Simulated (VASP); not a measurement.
A convergence study with VASP on WC (wc): one setting is varied, all else stays as given below, so the limit is that of these other settings.

```xyz
2
Lattice="1.4550 -2.5201 0.0000 1.4550 2.5201 0.0000 0.0000 0.0000 2.8400" Properties=species:S:1:pos:R:3 pbc="T T T"
W      0.0000     0.0000     0.0000
C      1.4550     0.8400     1.4200
```

Calculation: PBE GGA, VASP's PBE PAW potentials (set 64) (plane waves; VASP). The tightest run used: 700 eV cut-off, 20×20×18 Monkhorst-Pack mesh, first-order Methfessel-Paxton smearing of 0.10 eV, potentials W_sv C.

Q: The settings run are 1×1×1 mesh; 2×2×2 mesh; 3×3×3 mesh; 4×4×4 mesh; 5×5×4 mesh; 6×6×5 mesh; 7×7×6 mesh; 8×8×7 mesh; 9×9×8 mesh; 10×10×9 mesh; 11×11×10 mesh; 12×12×10 mesh; 13×13×11 mesh; 14×14×12 mesh; 15×15×13 mesh; 16×16×14 mesh; 17×17×15 mesh; 18×18×16 mesh; 19×19×17 mesh; 20×20×18 mesh. From which on does the stress (every component) stay within 0.5 GPa of the tightest run?

A: From 12×12×10 mesh on: it is off by 0.24 there and by no more than 0.5 in any finer run, while 11×11×10 mesh is off by 0.65.
```csv
setting,E (eV/atom),pressure (GPa),irreducible k-points,difference judged (GPa)
1×1×1 mesh,-9.2280,15.80,1,25.67
2×2×2 mesh,-11.5319,0.34,2,7.68
3×3×3 mesh,-11.0707,10.14,6,8.05
4×4×4 mesh,-11.2379,5.20,12,1.89
5×5×4 mesh,-11.2401,5.06,10,1.28
6×6×5 mesh,-11.2219,5.45,36,0.49
7×7×6 mesh,-11.2251,5.28,24,0.69
8×8×7 mesh,-11.2228,5.28,80,0.31
9×9×8 mesh,-11.2237,5.14,48,0.13
10×10×9 mesh,-11.2231,5.14,150,0.12
11×11×10 mesh,-11.2239,5.06,80,0.65
12×12×10 mesh,-11.2235,5.09,210,0.24
13×13×11 mesh,-11.2244,5.05,126,0.35
14×14×12 mesh,-11.2237,5.16,336,0.04
15×15×13 mesh,-11.2242,5.07,189,0.10
16×16×14 mesh,-11.2236,5.16,504,0.06
17×17×15 mesh,-11.2241,5.06,264,0.14
18×18×16 mesh,-11.2240,5.13,720,0.16
19×19×17 mesh,-11.2240,5.14,360,0.05
20×20×18 mesh,-11.2241,5.14,990,0.00
```

Left out are rungs that failed or repeat a setting and relaxations that didn't move; long series are thinned to 24 rows.

The compound is WC in the wc structure. The cell was not relaxed at this level.
